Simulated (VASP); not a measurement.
A run of VASP 6.6.1 is set up as follows.

INCAR

```
ALGO = Normal
EDIFF = 1E-6
ENCUT = 400
GGA = RP
ISIF = 2
ISMEAR = 0
ISYM = 0
LASPH = True
LCHARG = False
LREAL = False
LWAVE = False
NBANDS = 23
NELM = 80
PREC = Accurate
SIGMA = 0.01
```

Contents of KPOINTS:

```
k-points
0
Gamma
  1 1 1
```

POSCAR

```
H4C4S                                   
1.0
   14.6568420615      0.0000000000      0.0000000000
    0.0000000000     15.1568420615      0.0000000000
    0.0000000000      0.0000000000     15.6568420615
  C               S               H             
     4     1     4
Selective dynamics
Direct
     0.5057938058999980    0.5069026910000005    0.5631214570000012   F   F   F
     0.4586770676254857    0.4510265589835574    0.5049505989263923   T   T   T
     0.4733365633051830    0.4743542444996555    0.4211234438815576   T   T   T
     0.5552553432598213    0.5714943980724055    0.5224175767441773   T   T   T
     0.5442514744483123    0.5640146517398367    0.4136095108973717   T   T   T
     0.5033387435848701    0.4997669342981055    0.6323567003403293   T   T   T
     0.4157047396401132    0.3958463685851026    0.5241017872773449   T   T   T
     0.4463569842203433    0.4437739722744350    0.3636844048469060   T   T   T
     0.5973254357549036    0.6227872390220651    0.5506576808914280   T   T   T
```

Potentials or basis: VASP PAW PBE potentials, release 64 (C, S, H).

Run with:

```sh
$ cat potpaw_PBE.64/C/POTCAR potpaw_PBE.64/S/POTCAR potpaw_PBE.64/H/POTCAR > POTCAR
$ mpirun -np 4 vasp_gam > vasp.out
```

Problem. Predict the gap between the frontier levels.

Solution. 4.49 eV.

Problem. Estimate the largest force.

Solution. 0.317 eV/Å.

Forces in eV/Å, atoms in the order of the input:
```
C   -0.029 -0.056  0.311
C   -0.151 -0.199  0.051
C   -0.058 -0.064 -0.197
C    0.157  0.202  0.039
S    0.105  0.147 -0.208
H   -0.002 -0.003  0.018
H   -0.028 -0.036  0.010
H   -0.019 -0.022 -0.030
H    0.025  0.031  0.006
```

Caveat: the PAW data sets were made with another functional, which shifts forces and pressure a little. As with any semilocal functional, this RPBE gap is likely too small.

The RPBE single point behind this (9 atoms in its input) took 58 s (wall time) on 4 MPI ranks of Intel Xeon Platinum 8559C (Emerald Rapids). The host was shared with other jobs.
